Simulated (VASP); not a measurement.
Input:

```yaml
crystal:
  lattice:
    - [3.66050, 0.00000, 0.00000]
    - [0.00000, 3.66050, 0.00000]
    - [0.00000, 0.00000, 3.66050]
  atoms:
    - { symbol: Fe, position: [0.00000, 0.50000, 0.50000] }
    - { symbol: Fe, position: [0.50000, 0.00000, 0.50000] }
    - { symbol: Fe, position: [0.50000, 0.50000, 0.00000] }
    - { symbol: Ge, position: [0.00000, 0.00000, 0.00000] }
```

These are LDA (Ceperley-Alder, Perdew-Zunger), VASP's LDA PAW potentials (set 64) (plane waves; VASP 6.6.1) values and carry that method's errors. Settings: 300 eV cut-off, 7×7×7 Γ-centred mesh, Gaussian smearing of 0.10 eV, potentials Fe Ge_d.

At this cut-off the stress carries a Pulay error, which pulls relaxed volumes low. The run has a spin-polarised start.

Estimate the cell moment, energy per atom (σ→0), pressure, band gap (on the k-mesh) with the smallest direct gap where there is one.

```yaml
band gap (on the k-mesh): none (metal, semimetal or under 0.01 eV)
cell_moment: 6.23 μB
energy per atom (σ→0): -8.282 eV/atom
pressure: -19.36 GPa
```

Give the moment on each site (PAW-sphere projection).

| site | moment (μB) |
|---|---|
| Fe1 | 2.09 |
| Fe2 | 2.09 |
| Fe3 | 2.09 |
| Ge4 | -0.11 |

The absolute energy has meaning only against runs of the same code, potentials and settings.

The structure comes from a computed database's Fe3Ge entry (Pm-3m); how it stands against other phases isn't given here. The cell was not relaxed at this level.
